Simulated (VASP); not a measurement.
# GaF (F-43m) in VASP: further runs

One crystal, GaF, is run at these levels: RPBE, revPBE, BLYP, PW91; tasks: relaxation of cell and atoms.

All numbers are computed with VASP 6.6.1; they aren't measurements. Logs are shortened: lines on timing, memory, paths and dates and some standing lists are left out, and cuts for length are marked.

## Step 1: The crystal as given

The structure is cubic, space group F-43m (No. 216). The conventional cell has a = 5.154 Å, b = 5.154 Å, c = 5.154 Å, α = 90.00°, β = 90.00°, γ = 90.00°. Ga (site symmetry -43m) has 4 F at 2.23 Å as nearest neighbours. F (site symmetry -43m) has 4 Ga at 2.23 Å as nearest neighbours.

The cell was built by a generator and needn't be a form met in nature.

## Step 2: Relaxation of cell and atoms, RPBE

Input file INCAR:

```
SYSTEM = GaF
PREC = Accurate ; ENCUT = 600
EDIFF = 1E-6 ; ISMEAR = -1
SIGMA = 0.05 ; LREAL = .False.
LASPH = .True. ; NELM = 80
ALGO = Fast ; ISIF = 3
LWAVE = .False. ; LCHARG = .False.
GGA = RP ; IBRION = 2
NSW = 40 ; EDIFFG = -0.01
```

Input file KPOINTS:

```
Automatic mesh
0
Gamma
  9 9 9
  0 0 0
```

Input file POSCAR:

```
GaF
1.0
    0.0000000000      2.5769602800      2.5769602800
    2.5769602800      0.0000000000      2.5769602800
    2.5769602800      2.5769602800      0.0000000000
Ga F
1 1
Direct
    0.2500000000      0.2500000000      0.2500000000
    0.0000000000      0.0000000000      0.0000000000
```

Potentials or basis: VASP PAW PBE potentials, release 64 (Ga_d, F).

Started as:

```
$ cat potpaw_PBE.64/Ga_d/POTCAR potpaw_PBE.64/F/POTCAR > POTCAR
$ mpirun -np 1 vasp_std > vasp.out
```

OUTCAR:

```text
SYSTEM = GaF
   PREC = Accurate
   ENCUT = 600
   EDIFF = 1E-6
   ISMEAR = -1
   LREAL = .False.
   LASPH = .True.
   NELM = 80
   ISIF = 3
   GGA = RP
   IBRION = 2
   NSW = 40
   EDIFFG = -0.01

 ion  position               nearest neighbor table
   1  0.250  0.250  0.250-   2 2.23   2 2.23   2 2.23   2 2.23
   2  0.000  0.000  0.000-   1 2.23   1 2.23   1 2.23   1 2.23

  LATTYP: Found a face centered cubic cell.
 ALAT       =     5.1539205600

  Lattice vectors:

 A1 = (   0.0000000000,   2.5769602800,   2.5769602800)
 A2 = (   2.5769602800,   0.0000000000,   2.5769602800)
 A3 = (   2.5769602800,   2.5769602800,   0.0000000000)

Analysis of symmetry for initial positions (statically):
=====================================================================
 Subroutine PRICEL returns:
 Original cell was already a primitive cell.

 Routine SETGRP: Setting up the symmetry group for a
 face centered cubic supercell.

 Subroutine GETGRP returns: Found 24 space group operations
 (whereof 24 operations were pure point group operations)
 out of a pool of 48 trial point group operations.

The static configuration has the point symmetry T_d .

Analysis of symmetry for dynamics (positions and initial velocities):
=====================================================================
 Subroutine PRICEL returns:
 Original cell was already a primitive cell.

 Routine SETGRP: Setting up the symmetry group for a
 face centered cubic supercell.

 Subroutine GETGRP returns: Found 24 space group operations
 (whereof 24 operations were pure point group operations)
 out of a pool of 48 trial point group operations.

The dynamic configuration has the point symmetry T_d .

 Subroutine INISYM returns: Found 24 space group operations
 (whereof 24 operations are pure point group operations),
 and found     1 'primitive' translations

----------------------------------------------------------------------------------------

                                     Primitive cell

  volume of cell :      34.2258

  direct lattice vectors                    reciprocal lattice vectors
     0.000000000  2.576960280  2.576960280    -0.194027050  0.194027050  0.194027050
     2.576960280  0.000000000  2.576960280     0.194027050 -0.194027050  0.194027050
     2.576960280  2.576960280  0.000000000     0.194027050  0.194027050 -0.194027050

  length of vectors
     3.644372178  3.644372178  3.644372178     0.336064708  0.336064708  0.336064708

  position of ions in fractional coordinates (direct lattice)
     0.250000000  0.250000000  0.250000000
     0.000000000  0.000000000  0.000000000

  ion indices of the primitive-cell ions
   primitive index   ion index
                 1           1
                 2           2

----------------------------------------------------------------------------------------

 KPOINTS: Automatic mesh

Automatic generation of k-mesh.
 Grid dimensions read from file:
 generate k-points for:    9    9    9

 Generating k-lattice:

  Cartesian coordinates                     Fractional coordinates (reciprocal lattice)
    -0.021558561  0.021558561  0.021558561     0.111111111  0.000000000  0.000000000
     0.021558561 -0.021558561  0.021558561     0.000000000  0.111111111  0.000000000
     0.021558561  0.021558561 -0.021558561     0.000000000  0.000000000  0.111111111

  Length of vectors
     0.037340523  0.037340523  0.037340523

  Shift w.r.t. Gamma in fractional coordinates (k-lattice)
     0.000000000  0.000000000  0.000000000

 Subroutine IBZKPT returns following result:
 ===========================================

 Found     35 irreducible k-points:

 Following reciprocal coordinates:
            Coordinates               Weight
  0.000000  0.000000  0.000000      1.000000
  0.111111  0.000000  0.000000      8.000000
  0.222222  0.000000  0.000000      8.000000
  0.333333  0.000000  0.000000      8.000000
  0.444444  0.000000  0.000000      8.000000
  0.111111  0.111111  0.000000      6.000000
[... 16 lines left out ...]
 -0.333333  0.333333  0.000000     12.000000
  0.444444  0.444444  0.000000      6.000000
 [... further k-points ...]
   k-points           NKPTS =     35   k-points in BZ     NKDIM =     35   number of bands    NBANDS=     14
   number of dos      NEDOS =    301   number of ions     NIONS =      2
   total plane-waves  NPLWV =  27000
   dimension x,y,z NGX =    30 NGY =   30 NGZ =   30
   dimension x,y,z NGXF=    60 NGYF=   60 NGZF=   60
   ions per type =               1   1
   NGX,Y,Z   is equivalent  to a cutoff of  13.69, 13.69, 13.69 a.u.
   NGXF,Y,Z  is equivalent  to a cutoff of  27.37, 27.37, 27.37 a.u.
 SYSTEM =  GaF
   PREC   = accura    normal or accurate (medium, high low for compatibility)
   ISTART =      0    job   : 0-new  1-cont  2-samecut
   ICHARG =      2    charge: 1-file 2-atom 10-const
   ISPIN  =      1    spin polarized calculation?
   LNONCOLLINEAR =      F non collinear calculations
   LSORBIT =      F    spin-orbit coupling
   LASPH  =      T    aspherical Exc in radial PAW
   ENCUT  =  600.0 eV  44.10 Ry    6.64 a.u.   7.28  7.28  7.28*2*pi/ulx,y,z
   NELM   =     80;   NELMIN=  2; NELMDL= -5     # of ELM steps
   EDIFF  = 0.1E-05   stopping-criterion for ELM
   LREAL  =      F    real-space projection
   EDIFFG = -.1E-01   stopping-criterion for IOM
   NSW    =     40    number of steps for IOM
   IBRION =      2    ionic relax: 0-MD 1-quasi-New 2-CG
   NFREE  =      1    steps in history (QN), initial steepest desc. (CG)
   ISIF   =      3    stress and relaxation
   ISYM   =      2    0-nonsym 1-usesym 2-fastsym
   POTIM  = 0.5000    time-step for ionic-motion
   TEBEG  =    0.0;   TEEND  =   0.0 temperature during run
   PSTRESS=    0.0 pullay stress
   NELECT =      20.0000    total number of electrons
   NUPDOWN=      -1.0000    fix difference up-down
   EMIN   =  10.00;   EMAX   =-10.00  energy-range for DOS
   EFERMI =   0.00;   METHOD = LEGACY
   ISMEAR =    -1;   SIGMA  =   0.05  broadening in eV -4-tet -1-fermi 0-gaus
   EFERMI_NEDOS =   21; number of points for ismear=-14 and -15
   IALGO  =     68    algorithm
   IMIX   =      4    mixing-type and parameters
     AMIX     =   0.40;   BMIX     =  1.00
     AMIX_MAG =   1.60;   BMIX_MAG =  1.00
  volume/ion in A,a.u.               =      17.11       115.48
  Fermi-wavevector in a.u.,A,eV,Ry     =   1.368675  2.586421 25.487415  1.873272
  Thomas-Fermi vector in A             =   2.494618
   LORBIT       =      0    0 simple, 1 ext, 2 COOP (PROOUT), +10 PAW based schemes
   GGA     = RP    functional components
   LHFCALC =     F    Hartree Fock is set to
   AEXX    =    0.0000 exact exchange contribution
   IVDW    =     0    specifies the selected vdW correction
   LEPSILON=     F    determine dielectric tensor
   LRPA    =     F    only Hartree local field effects (RPA)
 conjugate gradient relaxation of ions
 non-spin polarized calculation
 RMM-DIIS sequential band-by-band and
  energy-cutoff  :      600.00
  volume of cell :       34.23
 maximum number of plane-waves:      1158
 NGX is ok and might be reduce to    30
   NGX = 15   NGY = 15   NGZ = 15

--------------------------------------- Ionic step        1  -------------------------------------------

 number of electron      19.9999992 magnetization

 Free energy of the ion-electron system (eV)
  ---------------------------------------------------
  ext. energy  EPLUGINS =         0.00000000
  ---------------------------------------------------
  free energy    TOTEN  =        -6.46206876 eV

  energy without entropy =       -6.46206696  energy(sigma->0) =       -6.46206786

------------------------ aborting loop because EDIFF is reached ----------------------------------------

  FORCE on cell =-STRESS in cart. coord.  units (eV):
  Direction    XX          YY          ZZ          XY          YZ          ZX
  --------------------------------------------------------------------------------------
  -------------------------------------------------------------------------------------
  Total        3.7177027      3.7177027      3.7177027      0.0000000     -0.0000000      0.0000000
  in kB      174.0331860    174.0331860    174.0331860      0.0000000     -0.0000000      0.0000000
  external PRESSURE =     174.0331860 kB  Pullay stress =       0.0000000 kB
[... 93 lines left out ...]
  energy  without entropy=       -7.0613210278  energy(sigma->0) =       -7.06132103

--------------------------------------- Ionic step        4  -------------------------------------------

 number of electron      19.9999994 magnetization

 Free energy of the ion-electron system (eV)
  ---------------------------------------------------
  ext. energy  EPLUGINS =         0.00000000
  ---------------------------------------------------
  free energy    TOTEN  =        -7.06388861 eV

  energy without entropy =       -7.06388861  energy(sigma->0) =       -7.06388861

 E-fermi :   0.7395     XC(G=0):  -7.3481

 val. band max:       -0.3440349838   @ k =  -0.4444   0.4444   0.0000
 cond. band min:       2.3778135529   @ k =   0.4444   0.4444   0.0000
 fundamental gap:      2.7218485366
 Fermi energy:         0.7394965641

 k-point     1 :       0.0000    0.0000    0.0000
  band No.  band energies     occupation
      1     -21.8408      2.00000
      2     -13.7127      2.00000
      3     -13.7127      2.00000
      4     -13.7127      2.00000
      5     -13.6985      2.00000
      6     -13.6985      2.00000
      7      -3.9984      2.00000
      8      -3.2044      2.00000
      9      -3.2044      2.00000
     10      -3.2044      2.00000
     11       6.1635      0.00000
     12       6.1635      0.00000
     13       6.1635      0.00000
     14       9.6794      0.00000
[... 375 lines left out ...]
 k-point    24 :       0.4444    0.4444    0.0000
  band No.  band energies     occupation
      1     -21.7974      2.00000
      2     -13.7087      2.00000
      3     -13.6917      2.00000
      4     -13.6905      2.00000
      5     -13.6905      2.00000
      6     -13.6848      2.00000
      7      -4.9743      2.00000
      8      -3.5586      2.00000
      9      -3.5586      2.00000
     10      -0.4467      2.00000
     11       2.3778      0.00000
     12       5.7818      0.00000
     13       5.7819      0.00000
     14       7.7916      0.00000

 [... further k-points ...]

------------------------ aborting loop because EDIFF is reached ----------------------------------------

  FORCE on cell =-STRESS in cart. coord.  units (eV):
  Direction    XX          YY          ZZ          XY          YZ          ZX
  --------------------------------------------------------------------------------------
  -------------------------------------------------------------------------------------
  Total        0.0152829      0.0152829      0.0152829      0.0000000      0.0000000      0.0000000
  in kB        0.5014944      0.5014944      0.5014944      0.0000000      0.0000000      0.0000000
  external PRESSURE =       0.5014944 kB  Pullay stress =       0.0000000 kB
[... 17 lines left out ...]
  FREE ENERGIE OF THE ION-ELECTRON SYSTEM (eV)
  ---------------------------------------------------
  free  energy   TOTEN  =        -7.0638886115 eV

  energy  without entropy=       -7.0638886114  energy(sigma->0) =       -7.06388861

 reached required accuracy - stopping structural energy minimisation
```

It took 81 s on 1 thread of Intel Xeon Platinum 8488C (Sapphire Rapids), shared host; peak memory 0.18 GiB.

What came out:

```yaml
Free_energy: -7.0639 eV
Relaxed_volume: 24.41 Å³/atom
Relaxed_cell: a = 4.103 Å, b = 4.103 Å, c = 4.103 Å, α = 60.00°, β = 60.00°, γ = 60.00°
Space_group_after_relaxing_to_0.05_Å: F-43m (No. 216)
Energy_gained_by_relaxing: 300.9 meV/atom
Ionic_steps: 4
Pressure_after_relaxing: 0.1 GPa
Band_gap_on_the_k_mesh: 2.72 eV, indirect (least direct gap 2.76 eV)
```

The path:
| step | energy change (eV) | largest force (eV/Å) | pressure (GPa) | volume (Å³) |
| --- | --- | --- | --- | --- |
| 1 | 0.0000 | 0.0000 | 17.40 | 34.23 |
| 2 | -0.5608 | 0.0000 | 3.10 | 44.28 |
| 3 | -0.5993 | 0.0000 | 0.74 | 47.63 |
| 4 | -0.6018 | 0.0000 | 0.05 | 48.83 |

Final structure:
```
CELL_PARAMETERS angstrom
0.00000 2.90095 2.90095
2.90095 0.00000 2.90095
2.90095 2.90095 0.00000
ATOMIC_POSITIONS crystal
Ga 0.25000 0.25000 0.25000
F 0.00000 0.00000 0.00000
```

Levels at points of the mesh, in eV from the valence-band top:
```
           k point  band 6  band 7  band 8  band 9  band 10  band 11  band 12  band 13  band 14
(0.00, 0.00, 0.00)  -13.35   -3.65   -2.86   -2.86    -2.86     6.51     6.51     6.51    10.02
```

Caveat: the volume moved by over 15 % at a fixed basis, so the end points are rough; the PAW data sets were made with another functional, which shifts forces and pressure a little; an odd mesh through Γ misses points on the zone boundary, where band edges often lie. As with any semilocal functional, this RPBE gap is likely too small.

(Continued in part 2 of 3.)
